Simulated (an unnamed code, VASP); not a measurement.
Two plane-wave programs on SiTe3

File INCAR:

```
ALGO = Normal ; EDIFF = 1E-6
EDIFFG = -0.04 ; ENCUT = 600
GGA = PE ; IBRION = 2
ISIF = 3 ; ISMEAR = 0
LASPH = T ; LCHARG = F
LREAL = F ; LWAVE = F
NELM = 60 ; NSW = 90
PREC = Accurate ; SIGMA = 0.1
```

KPOINTS

```
k-points
0
Gamma
  4 4 4
```

File POSCAR:

```
SiTe3
1.0
    5.2634881200      0.0000000000      0.0000000000
    0.0000000000      5.2634881200      0.0000000000
    0.0000000000      0.0000000000      5.2634881200
Si Te
1 3
Direct
    0.0000000000      0.0000000000      0.0000000000
    0.5000000000      0.0000000000      0.5000000000
    0.0000000000      0.5000000000      0.5000000000
    0.5000000000      0.5000000000      0.0000000000
```

Input for the unnamed code:

```yaml
crystal:
  lattice:
    - [5.26348812, 0.0, 0.0]
    - [0.0, 5.26348812, 0.0]
    - [0.0, 0.0, 5.26348812]
  atoms:
    - { symbol: Si, position: [0.0, 0.0, 0.0] }
    - { symbol: Te, position: [0.5, 0.0, 0.5] }
    - { symbol: Te, position: [0.0, 0.5, 0.5] }
    - { symbol: Te, position: [0.5, 0.5, 0.0] }
basis:
  ecutwfc: 420
kpoints:
  mp_grid: { grid: [4, 4, 4] }
hamiltonian:
  xc: pbe
scf:
  occupations: { method: gaussian, width: 0.1 }
  lower_state_search: "off"
output:
  forces: true
  stress: true
  eigenvalues: true
relax:
  adjacent_minimum: "off"
  f_tol: 0.04
  max_steps: 70
  cell: { stress_tol: 0.4 }
```

Change from the starting cell: species swapped into the Sc3Al type (Pm-3m, No. 221).

Alike in both runs: task relaxation of cell and atoms; functional PBE; k mesh 4 × 4 × 4; occupations gaussian, width 0.1 eV; no spin polarisation.

```csv
,VASP,unnamed code
version,VASP 6.6.1,unnamed code
potentials or method,"VASP PAW PBE potentials, release 64 (Si, Te)","scalar-relativistic, plane waves, PAW"
plane-wave cutoff (eV),600,420
valence electrons in the cell,22,52
```

|  | VASP | unnamed code | unnamed code less VASP |
| --- | --- | --- | --- |
| gap on the k mesh at the Fermi level, each at its own relaxed structure (eV) | none | none | - |
| relaxed volume (Å³/atom) | 26.11 | 26.08 | -0.029 |
| relaxed cell length with the largest relative difference (Å) | 4.709 | 4.707 | -0.0018 |
| energy change over the relaxation (meV/atom) | -361 | -358 | +2.8 |

A gap of «none» marks a metal or a gap that the smearing closes. The two sets of potentials don't hold the same shells in valence.

Caveats: the volume moved by over 15 % (VASP). The runs have no spin-orbit coupling, so splittings on Te are missing.

Run times:

- unnamed code: 12 s of wall time on 1 thread of an AMD EPYC 7R32 (Zen 2), started by `dft run input.yaml --threads 1 --pin off --max-ram 2560MiB --backend cpu --events-out ev --progress --plain --runs-dir out`.

Each run was timed once on a shared host, so it is rough. The unnamed code's time covers its whole relaxation, of 6 steps. The unnamed code was a development build. These times show the scale of the cost.
